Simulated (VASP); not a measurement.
# AgF (F-43m) in VASP: single point with PBEsol

Aim: the single point of AgF with PBEsol.

Everything below comes from runs of VASP 6.6.1. Logs are shortened: lines on timing, memory, paths and dates and some standing lists are left out, and cuts for length are marked.

### 1 The structure

It takes space group F-43m (No. 216, cubic). Conventional cell: a = 5.348 Å, b = 5.348 Å, c = 5.348 Å, α = 90.00°, β = 90.00°, γ = 90.00°. Ag (site symmetry -43m) has 4 F at 2.32 Å as nearest neighbours. F (site symmetry -43m) has 4 Ag at 2.32 Å as nearest neighbours.

The cell was built by a generator and needn't be a form met in nature.

### 2 Single point, PBEsol

INCAR

```
PREC = Accurate ; ENCUT = 520
EDIFF = 1E-6 ; ISMEAR = -1
SIGMA = 0.02 ; LREAL = False
LASPH = True ; NELM = 100
ALGO = Normal ; ISIF = 2
LWAVE = False ; LCHARG = False
GGA = PS ; NBANDS = 16
```

KPOINTS

```
Automatic mesh
0
Gamma
  6 6 6
```

POSCAR

```
AgF
1.0
    0.0000000000      2.6741814776      2.6741814776
    2.6741814776      0.0000000000      2.6741814776
    2.6741814776      2.6741814776      0.0000000000
Ag F
1 1
Direct
    0.0000000000      0.0000000000      0.0000000000
    0.2500000000      0.2500000000      0.2500000000
```

Potentials or basis: VASP PAW PBE potentials, release 64 (Ag, F).

The run is started by

```console
cat potpaw_PBE.64/Ag/POTCAR potpaw_PBE.64/F/POTCAR > POTCAR
mpirun -np 1 vasp_std > vasp.out
```

OUTCAR:

```text
PREC = Accurate
   ENCUT = 520
   EDIFF = 1E-6
   ISMEAR = -1
   LREAL = False
   LASPH = True
   NELM = 100
   ISIF = 2
   GGA = PS

 ion  position               nearest neighbor table
   1  0.000  0.000  0.000-   2 2.32   2 2.32   2 2.32   2 2.32
   2  0.250  0.250  0.250-   1 2.32   1 2.32   1 2.32   1 2.32

  LATTYP: Found a face centered cubic cell.
 ALAT       =     5.3483629552

  Lattice vectors:

 A1 = (   0.0000000000,   2.6741814776,   2.6741814776)
 A2 = (   2.6741814776,   0.0000000000,   2.6741814776)
 A3 = (   2.6741814776,   2.6741814776,   0.0000000000)

Analysis of symmetry for initial positions (statically):
=====================================================================
 Subroutine PRICEL returns:
 Original cell was already a primitive cell.

 Routine SETGRP: Setting up the symmetry group for a
 face centered cubic supercell.

 Subroutine GETGRP returns: Found 24 space group operations
 (whereof 24 operations were pure point group operations)
 out of a pool of 48 trial point group operations.

The static configuration has the point symmetry T_d .

Analysis of symmetry for dynamics (positions and initial velocities):
=====================================================================
 Subroutine PRICEL returns:
 Original cell was already a primitive cell.

 Routine SETGRP: Setting up the symmetry group for a
 face centered cubic supercell.

 Subroutine GETGRP returns: Found 24 space group operations
 (whereof 24 operations were pure point group operations)
 out of a pool of 48 trial point group operations.

The dynamic configuration has the point symmetry T_d .

 Subroutine INISYM returns: Found 24 space group operations
 (whereof 24 operations are pure point group operations),
 and found     1 'primitive' translations

----------------------------------------------------------------------------------------

                                     Primitive cell

  volume of cell :      38.2475

  direct lattice vectors                    reciprocal lattice vectors
     0.000000000  2.674181478  2.674181478    -0.186973100  0.186973100  0.186973100
     2.674181478  0.000000000  2.674181478     0.186973100 -0.186973100  0.186973100
     2.674181478  2.674181478  0.000000000     0.186973100  0.186973100 -0.186973100

  length of vectors
     3.781863714  3.781863714  3.781863714     0.323846908  0.323846908  0.323846908

  position of ions in fractional coordinates (direct lattice)
     0.000000000  0.000000000  0.000000000
     0.250000000  0.250000000  0.250000000

  ion indices of the primitive-cell ions
   primitive index   ion index
                 1           1
                 2           2

----------------------------------------------------------------------------------------

 KPOINTS: Automatic mesh

Automatic generation of k-mesh.
 Grid dimensions read from file:
 generate k-points for:    6    6    6

 Generating k-lattice:

  Cartesian coordinates                     Fractional coordinates (reciprocal lattice)
    -0.031162183  0.031162183  0.031162183     0.166666667  0.000000000  0.000000000
     0.031162183 -0.031162183  0.031162183     0.000000000  0.166666667  0.000000000
     0.031162183  0.031162183 -0.031162183     0.000000000  0.000000000  0.166666667

  Length of vectors
     0.053974485  0.053974485  0.053974485

  Shift w.r.t. Gamma in fractional coordinates (k-lattice)
     0.000000000  0.000000000  0.000000000

 Subroutine IBZKPT returns following result:
 ===========================================

 Found     16 irreducible k-points:

 Following reciprocal coordinates:
            Coordinates               Weight
  0.000000  0.000000  0.000000      1.000000
  0.166667  0.000000  0.000000      8.000000
  0.333333  0.000000  0.000000      8.000000
  0.500000  0.000000  0.000000      4.000000
  0.166667  0.166667  0.000000      6.000000
  0.333333  0.166667  0.000000     24.000000
[... 8 lines left out ...]
 -0.333333  0.333333  0.166667     24.000000
 -0.333333  0.500000  0.166667     12.000000
   k-points           NKPTS =     16   k-points in BZ     NKDIM =     16   number of bands    NBANDS=     16
   number of dos      NEDOS =    301   number of ions     NIONS =      2
   total plane-waves  NPLWV =  21952
   dimension x,y,z NGX =    28 NGY =   28 NGZ =   28
   dimension x,y,z NGXF=    56 NGYF=   56 NGZF=   56
   ions per type =               1   1
   NGX,Y,Z   is equivalent  to a cutoff of  12.31, 12.31, 12.31 a.u.
   NGXF,Y,Z  is equivalent  to a cutoff of  24.62, 24.62, 24.62 a.u.
 SYSTEM =  unknown system
   PREC   = accura    normal or accurate (medium, high low for compatibility)
   ISTART =      0    job   : 0-new  1-cont  2-samecut
   ICHARG =      2    charge: 1-file 2-atom 10-const
   ISPIN  =      1    spin polarized calculation?
   LNONCOLLINEAR =      F non collinear calculations
   LSORBIT =      F    spin-orbit coupling
   LASPH  =      T    aspherical Exc in radial PAW
   ENCUT  =  520.0 eV  38.22 Ry    6.18 a.u.   7.03  7.03  7.03*2*pi/ulx,y,z
   NELM   =    100;   NELMIN=  2; NELMDL= -5     # of ELM steps
   EDIFF  = 0.1E-05   stopping-criterion for ELM
   LREAL  =      F    real-space projection
   EDIFFG = 0.1E-04   stopping-criterion for IOM
   NSW    =      0    number of steps for IOM
   IBRION =     -1    ionic relax: 0-MD 1-quasi-New 2-CG
   NFREE  =      0    steps in history (QN), initial steepest desc. (CG)
   ISIF   =      2    stress and relaxation
   ISYM   =      2    0-nonsym 1-usesym 2-fastsym
   POTIM  = 0.5000    time-step for ionic-motion
   TEBEG  =    0.0;   TEEND  =   0.0 temperature during run
   PSTRESS=    0.0 pullay stress
   NELECT =      18.0000    total number of electrons
   NUPDOWN=      -1.0000    fix difference up-down
   EMIN   =  10.00;   EMAX   =-10.00  energy-range for DOS
   EFERMI =   0.00;   METHOD = LEGACY
   ISMEAR =    -1;   SIGMA  =   0.02  broadening in eV -4-tet -1-fermi 0-gaus
   EFERMI_NEDOS =   21; number of points for ismear=-14 and -15
   IALGO  =     38    algorithm
   IMIX   =      4    mixing-type and parameters
     AMIX     =   0.40;   BMIX     =  1.00
     AMIX_MAG =   1.60;   BMIX_MAG =  1.00
  volume/ion in A,a.u.               =      19.12       129.05
  Fermi-wavevector in a.u.,A,eV,Ry     =   1.273400  2.406377 22.062488  1.621547
  Thomas-Fermi vector in A             =   2.406225
   LORBIT       =      0    0 simple, 1 ext, 2 COOP (PROOUT), +10 PAW based schemes
   GGA     = PS    functional components
   LHFCALC =     F    Hartree Fock is set to
   AEXX    =    0.0000 exact exchange contribution
   IVDW    =     0    specifies the selected vdW correction
   LEPSILON=     F    determine dielectric tensor
   LRPA    =     F    only Hartree local field effects (RPA)
 non-spin polarized calculation
  energy-cutoff  :      520.00
  volume of cell :       38.25
 maximum number of plane-waves:      1056
   NGX = 13   NGY = 13   NGZ = 13

 number of electron      18.0000003 magnetization

 Free energy of the ion-electron system (eV)
  ---------------------------------------------------
  ext. energy  EPLUGINS =         0.00000000
  ---------------------------------------------------
  free energy    TOTEN  =        -6.72357955 eV

  energy without entropy =       -6.72297103  energy(sigma->0) =       -6.72327529

 E-fermi :   1.1464     XC(G=0):  -9.3204

 val. band max:        1.1220292982   @ k =   0.0000   0.0000   0.0000
 cond. band min:       1.8994955196   @ k =   0.1667   0.0000   0.0000
 fundamental gap:      0.7774662215
 Fermi energy:         1.1464213507

 k-point     1 :       0.0000    0.0000    0.0000
  band No.  band energies     occupation
      1     -20.7450      2.00000
      2      -3.2656      2.00000
      3      -3.2656      2.00000
      4      -3.2656      2.00000
      5      -0.2579      2.00000
      6      -0.2579      2.00000
[... 8 lines left out ...]
     15      18.8238      0.00000
     16      18.8238      0.00000

 k-point     2 :       0.1667    0.0000    0.0000
  band No.  band energies     occupation
      1     -20.7303      2.00000
      2      -3.3390      2.00000
      3      -3.2138      2.00000
      4      -3.2138      2.00000
      5      -0.2720      2.00000
      6      -0.2720      2.00000
[... 8 lines left out ...]
     15      18.4325      0.00000
     16      18.4325      0.00000

 k-point     3 :       0.3333    0.0000    0.0000
  band No.  band energies     occupation
      1     -20.6993      2.00000
      2      -3.3445      2.00000
      3      -3.1181      2.00000
      4      -3.1181      2.00000
      5      -0.2335      2.00000
      6      -0.2335      2.00000
[... 8 lines left out ...]
     15      18.3021      0.00000
     16      18.3021      0.00000

 k-point     4 :       0.5000    0.0000    0.0000
  band No.  band energies     occupation
      1     -20.6844      2.00000
      2      -3.2765      2.00000
      3      -3.0753      2.00000
      4      -3.0753      2.00000
      5      -0.2730      2.00000
      6      -0.1633      2.00000
[... 8 lines left out ...]
     15      18.4492      0.00000
     16      18.4492      0.00000
[... 172 lines left out ...]
 k-point    14 :       0.5000    0.3333    0.1667
  band No.  band energies     occupation
      1     -20.6794      2.00000
      2      -3.3509      2.00000
      3      -3.0423      2.00000
      4      -2.9380      2.00000
      5      -0.3824      2.00000
      6      -0.1761      2.00000
[... 8 lines left out ...]
     15      19.1986      0.00000
     16      19.7336      0.00000

 k-point    15 :      -0.3333    0.3333    0.1667
  band No.  band energies     occupation
      1     -20.6692      2.00000
      2      -3.2239      2.00000
      3      -3.0769      2.00000
      4      -2.8650      2.00000
      5      -0.3913      2.00000
      6      -0.2180      2.00000
[... 8 lines left out ...]
     15      18.7092      0.00000
     16      20.9113      0.00000

 k-point    16 :      -0.3333    0.5000    0.1667
  band No.  band energies     occupation
      1     -20.6644      2.00000
      2      -3.3547      2.00000
      3      -2.9407      2.00000
      4      -2.7855      2.00000
      5      -0.3552      2.00000
      6      -0.2826      2.00000
[... 8 lines left out ...]
     15      19.1372      0.00000
     16      20.6626      0.00000

------------------------ aborting loop because EDIFF is reached ----------------------------------------

  FORCE on cell =-STRESS in cart. coord.  units (eV):
  Direction    XX          YY          ZZ          XY          YZ          ZX
  --------------------------------------------------------------------------------------
  -------------------------------------------------------------------------------------
  Total       -0.2316367     -0.2316367     -0.2316367      0.0000000      0.0000000      0.0000000
  in kB       -9.7032071     -9.7032071     -9.7032071      0.0000000      0.0000000      0.0000000
  external PRESSURE =      -9.7032071 kB  Pullay stress =       0.0000000 kB

 VOLUME and BASIS-vectors are now :
 -----------------------------------------------------------------------------
  energy-cutoff  :      520.00
  volume of cell :       38.25
      direct lattice vectors                 reciprocal lattice vectors
     0.000000000  2.674181478  2.674181478    -0.186973100  0.186973100  0.186973100
     2.674181478  0.000000000  2.674181478     0.186973100 -0.186973100  0.186973100
     2.674181478  2.674181478  0.000000000     0.186973100  0.186973100 -0.186973100

 POSITION                                       TOTAL-FORCE (eV/Angst)
 -----------------------------------------------------------------------------------
      0.00000      0.00000      0.00000         0.000000     -0.000000     -0.000000
      1.33709      1.33709      1.33709        -0.000000      0.000000      0.000000
 -----------------------------------------------------------------------------------
    total drift:                                0.000000      0.000000      0.000000

  FREE ENERGIE OF THE ION-ELECTRON SYSTEM (eV)
  ---------------------------------------------------
  free  energy   TOTEN  =        -6.7235795473 eV

  energy  without entropy=       -6.7229710298  energy(sigma->0) =       -6.72327529
```

Wall time 4.9 s (1 thread of Intel Xeon 6975P-C (Granite Rapids), shared host); peak memory 0.15 GiB.

Results:

```
Free energy            : -6.7236 eV
Pressure               : -1.0 GPa
Band gap on the k mesh : none (metal or under the smearing width)
```

Levels at points of the mesh, in eV from the Fermi level:
| k point | band 7 | band 8 | band 9 | band 10 | band 11 | band 12 |
| --- | --- | --- | --- | --- | --- | --- |
| (0.00, 0.00, 0.00) | -0.10 | -0.02 | -0.02 | -0.02 | 12.90 | 12.90 |
| (0.50, 0.00, 0.00) | -1.31 | -0.39 | -0.39 | 4.36 | 5.38 | 12.54 |
| (0.50, 0.50, 0.00) | -1.16 | -0.74 | -0.74 | 5.53 | 6.34 | 10.90 |

Caveat: the PAW data sets were made with another functional, which shifts forces and pressure a little.
